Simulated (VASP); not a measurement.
Method: LDA (Ceperley-Alder, Perdew-Zunger), VASP's LDA PAW potentials (set 64) (plane waves; VASP 6.6.1).

VASP input:

POSCAR:
```
HgS
1
    0.0000000000     2.6251783099     2.6251783099
    2.6251783099     0.0000000000     2.6251783099
    2.6251783099     2.6251783099     0.0000000000
Hg S
1 1
Direct
  0.0000000000   0.0000000000   0.0000000000
  0.2500000000   0.2500000000   0.2500000000
```

File KPOINTS:
```
Automatic mesh
0
Gamma
12 12 12
0 0 0
```

### INCAR
```
LASPH=.TRUE.
ENCUT=500   ! plane-wave cut-off (eV)
ISIF=3   ! ions, shape and volume
NSW=40   ! most ionic steps
NELM=100   ! most electronic steps
EDIFF=1E-6   ! SCF stop (eV)
SIGMA=0.1   ! width (eV)
LMAXMIX=6   ! l cut-off of mixed one-centre charges
SYSTEM=HgS
ISMEAR=1
IBRION=2   ! conjugate gradients
LREAL=.FALSE.   ! projection in real space or not
ALGO=Normal
PSTRESS=450   ! kbar
LCHARG=.FALSE.
EDIFFG=-0.02
PREC=Accurate
LWAVE=.FALSE.
```

POTCAR, in this order: Hg S (LDA.64 set). Program: vasp_std.

The run wrote:

File OSZICAR:
```
       N       E                     dE             d eps       ncg     rms          rms(c)
DAV:   1     0.120366342563E+03    0.12037E+03   -0.93168E+03  1952   0.127E+03
DAV:   2    -0.695453325047E+00   -0.12106E+03   -0.11536E+03  2117   0.304E+02
DAV:   3    -0.514255120711E+01   -0.44471E+01   -0.44298E+01  2312   0.606E+01
DAV:   4    -0.517277393794E+01   -0.30223E-01   -0.30217E-01  2077   0.527E+00
DAV:   5    -0.517312941342E+01   -0.35548E-03   -0.35547E-03  2272   0.575E-01    0.241E+01
DAV:   6    -0.463808853448E+01    0.53504E+00   -0.10162E+00  2728   0.171E+01    0.162E+01
DAV:   7    -0.459893481462E+01    0.39154E-01   -0.36695E-01  1937   0.559E+00    0.350E+00
DAV:   8    -0.458921558334E+01    0.97192E-02   -0.56481E-02  2022   0.367E+00    0.522E-01
DAV:   9    -0.458889243918E+01    0.32314E-03   -0.58802E-03  2057   0.101E+00    0.900E-02
DAV:  10    -0.458889747903E+01   -0.50399E-05   -0.11322E-04  2217   0.132E-01    0.443E-02
DAV:  11    -0.458889803542E+01   -0.55639E-06   -0.45041E-06  2142   0.198E-02
   1 F= 0.55737843E+01 E0= 0.55737374E+01  d E =0.557378E+01
```

OUTCAR:
```
------------------------ aborting loop because EDIFF is reached ----------------------------------------
  FORCE on cell =-STRESS in cart. coord.  units (eV):
  Direction    XX          YY          ZZ          XY          YZ          ZX
  --------------------------------------------------------------------------------------
  Total       10.1706928     10.1706928     10.1706928      0.0000000      0.0000000      0.0000000
  in kB      450.3547043    450.3547043    450.3547043      0.0000000      0.0000000      0.0000000
  external PRESSURE =       0.3547043 kB  Pullay stress =     450.0000000 kB
  volume of cell :       36.18
      direct lattice vectors                 reciprocal lattice vectors
     0.000000000  2.625178310  2.625178310    -0.190463253  0.190463253  0.190463253
     2.625178310  0.000000000  2.625178310     0.190463253 -0.190463253  0.190463253
     2.625178310  2.625178310  0.000000000     0.190463253  0.190463253 -0.190463253
  FREE ENERGIE OF THE ION-ELECTRON SYSTEM (eV)
  ---------------------------------------------------
  free  energy   TOTEN  =        -4.5888980354 eV

  energy  without entropy=       -4.5890387093  energy(sigma->0) =       -4.58894493
  enthalpy is  TOTEN    =         5.5737842613 eV   P V=       10.1626822967

 reached required accuracy - stopping structural energy minimisation
```
(Selected blocks of OUTCAR.)

The compound is HgS in the zinc blende structure, metacinnabar; cinnabar is the stable form. It was relaxed first under an external pressure of 45 GPa.
